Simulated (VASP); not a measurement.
Output of a VASP run:

OSZICAR:
```
...
DAV:   6    -0.422254033713E+02   -0.37019E-03   -0.13437E-03   822   0.394E-01    0.423E-02
DAV:   7    -0.422255416471E+02   -0.13828E-03   -0.31130E-04   851   0.186E-01    0.111E-02
DAV:   8    -0.422255622601E+02   -0.20613E-04   -0.23488E-05   968   0.570E-02    0.941E-03
DAV:   9    -0.422255512440E+02    0.11016E-04   -0.78724E-06   855   0.320E-02    0.550E-03
DAV:  10    -0.422255621150E+02   -0.10871E-04   -0.55979E-06   832   0.261E-02    0.141E-03
DAV:  11    -0.422255582089E+02    0.39061E-05   -0.16866E-06   691   0.125E-02    0.556E-04
DAV:  12    -0.422255595143E+02   -0.13054E-05   -0.15567E-07   431   0.389E-03    0.433E-04
DAV:  13    -0.422255590822E+02    0.43204E-06   -0.20248E-08   417   0.138E-03
   7 F= -.42225559E+02 E0= -.42225559E+02  d E =-.770527E-02
       N       E                     dE             d eps       ncg     rms          rms(c)
DAV:   1    -0.424443646774E+02   -0.21881E+00   -0.18167E+01   878   0.440E+01    0.381E+00
DAV:   2    -0.423150192947E+02    0.12935E+00   -0.11603E+00  1024   0.126E+01    0.190E+00
DAV:   3    -0.422448267089E+02    0.70193E-01   -0.10760E-01  1019   0.418E+00    0.117E+00
DAV:   4    -0.422226336851E+02    0.22193E-01   -0.65672E-02  1110   0.309E+00    0.273E-01
DAV:   5    -0.422209677161E+02    0.16660E-02   -0.14831E-02   847   0.132E+00    0.134E-01
DAV:   6    -0.422244172137E+02   -0.34495E-02   -0.57373E-03   823   0.801E-01    0.862E-02
DAV:   7    -0.422249680813E+02   -0.55087E-03   -0.10567E-03   827   0.352E-01    0.212E-02
DAV:   8    -0.422250616746E+02   -0.93593E-04   -0.14519E-04   903   0.132E-01    0.179E-02
DAV:   9    -0.422250321148E+02    0.29560E-04   -0.79449E-05   861   0.956E-02    0.103E-02
DAV:  10    -0.422250671639E+02   -0.35049E-04   -0.57052E-05   824   0.711E-02    0.387E-03
DAV:  11    -0.422250611368E+02    0.60271E-05   -0.94382E-06   847   0.270E-02    0.125E-03
DAV:  12    -0.422250661106E+02   -0.49738E-05   -0.18248E-06   715   0.119E-02    0.145E-03
DAV:  13    -0.422250654536E+02    0.65700E-06   -0.10012E-07   554   0.290E-03
   8 F= -.42225065E+02 E0= -.42225065E+02  d E =-.721164E-02
       N       E                     dE             d eps       ncg     rms          rms(c)
DAV:   1    -0.422935398039E+02   -0.68474E-01   -0.44733E+00   877   0.201E+01    0.172E+00
DAV:   2    -0.422440787284E+02    0.49461E-01   -0.27259E-01   967   0.607E+00    0.861E-01
DAV:   3    -0.422283237696E+02    0.15755E-01   -0.43402E-02  1031   0.284E+00    0.467E-01
DAV:   4    -0.422247974033E+02    0.35264E-02   -0.12314E-02  1051   0.129E+00    0.234E-01
DAV:   5    -0.422266141401E+02   -0.18167E-02   -0.25017E-03   828   0.554E-01    0.164E-01
DAV:   6    -0.422254260027E+02    0.11881E-02   -0.10388E-03   837   0.381E-01    0.626E-02
DAV:   7    -0.422266141628E+02   -0.11882E-02   -0.13289E-03   825   0.371E-01    0.229E-02
DAV:   8    -0.422266256497E+02   -0.11487E-04   -0.59405E-05   882   0.821E-02    0.134E-02
DAV:   9    -0.422266340164E+02   -0.83668E-05   -0.13949E-05   907   0.410E-02    0.289E-03
DAV:  10    -0.422266309799E+02    0.30366E-05   -0.19655E-05   837   0.405E-02    0.409E-03
DAV:  11    -0.422266351834E+02   -0.42035E-05   -0.35605E-06   723   0.158E-02    0.204E-03
DAV:  12    -0.422266338933E+02    0.12902E-05   -0.47563E-07   611   0.625E-03    0.157E-03
DAV:  13    -0.422266349746E+02   -0.10813E-05   -0.27915E-07   498   0.460E-03    0.223E-04
DAV:  14    -0.422266345350E+02    0.43964E-06   -0.54390E-08   409   0.184E-03
   9 F= -.42226635E+02 E0= -.42226635E+02  d E =-.878072E-02
```

### OUTCAR
```
------------------------ aborting loop because EDIFF is reached ----------------------------------------
  FORCE on cell =-STRESS in cart. coord.  units (eV):
  Direction    XX          YY          ZZ          XY          YZ          ZX
  --------------------------------------------------------------------------------------
  Total        0.0572767      0.0572767     -0.0176414      0.0000000      0.0000000     -0.0000000
  in kB        1.2588527      1.2588529     -0.3877305      0.0000000      0.0000000     -0.0000000
  external PRESSURE =       0.7099917 kB  Pullay stress =       0.0000000 kB
  volume of cell :       72.90
      direct lattice vectors                 reciprocal lattice vectors
     3.670723698  0.000000000  0.000000000     0.272425844  0.157285120  0.000000000
    -1.835361849  3.178940253  0.000000000    -0.000000000  0.314570241  0.000000000
    -0.000000000 -0.000000000  6.247117008     0.000000000  0.000000000  0.160073839
 POSITION                                       TOTAL-FORCE (eV/Angst)
 -----------------------------------------------------------------------------------
      0.00000      0.00000      0.00000        -0.000000      0.000000      0.000000
     -0.00000      2.11929      1.46264         0.000000      0.000000     -0.004617
      1.83536      1.05965      4.78448        -0.000000     -0.000000      0.004617
 -----------------------------------------------------------------------------------
    total drift:                                0.000000      0.000000      0.000000
  FREE ENERGIE OF THE ION-ELECTRON SYSTEM (eV)
  ---------------------------------------------------
  free  energy   TOTEN  =       -42.2266345350 eV

  energy  without entropy=      -42.2266345350  energy(sigma->0) =      -42.22663453

 reached required accuracy - stopping structural energy minimisation
```
(Selected blocks of OUTCAR.)

**POSCAR**
```
SnS2
1
    3.6596851242     0.0000000000     0.0000000000
   -1.8298425621     3.1693805658    -0.0000000000
    0.0000000000     0.0000000000     5.9081302443
Sn S
1 2
Direct
  1.0000000000   0.0000000000   0.0000000000
  0.3333330000   0.6666670000   0.2487159659
  0.6666670000   0.3333330000   0.7512840341
```

Question: Write an INCAR and KPOINTS that could have produced this output.

Answer: One answer among several that fit: the input of the run itself, r2SCAN meta-GGA, plane waves, VASP's PBE PAW potentials (set 64).

**KPOINTS**
```
K-points
0
Gamma
  6 6 4
0 0 0
```

**INCAR**
```
ALGO  =  Normal
EDIFF  =  1E-6
EDIFFG  =  -0.02
ENCUT  =  480
IBRION  =  2
ISIF  =  3
ISMEAR  =  0
LASPH  =  T
LCHARG  =  F
LMAXMIX  =  4
LMIXTAU  =  T
LREAL  =  F
LWAVE  =  F
METAGGA  =  R2SCAN
NELM  =  100
NSW  =  60
PREC  =  Accurate
SIGMA  =  0.05
SYSTEM  =  SnS2
```

POTCAR, in this order: Sn_d S (PBE.64 set). Program: vasp_std.

Energy and stress use the plane-wave basis of the starting cell.

The compound is SnS2 in the 1T layered structure. This run relaxes it. Symmetry was kept, so distortions that lower it aren't found. The start is the result of an earlier pass.
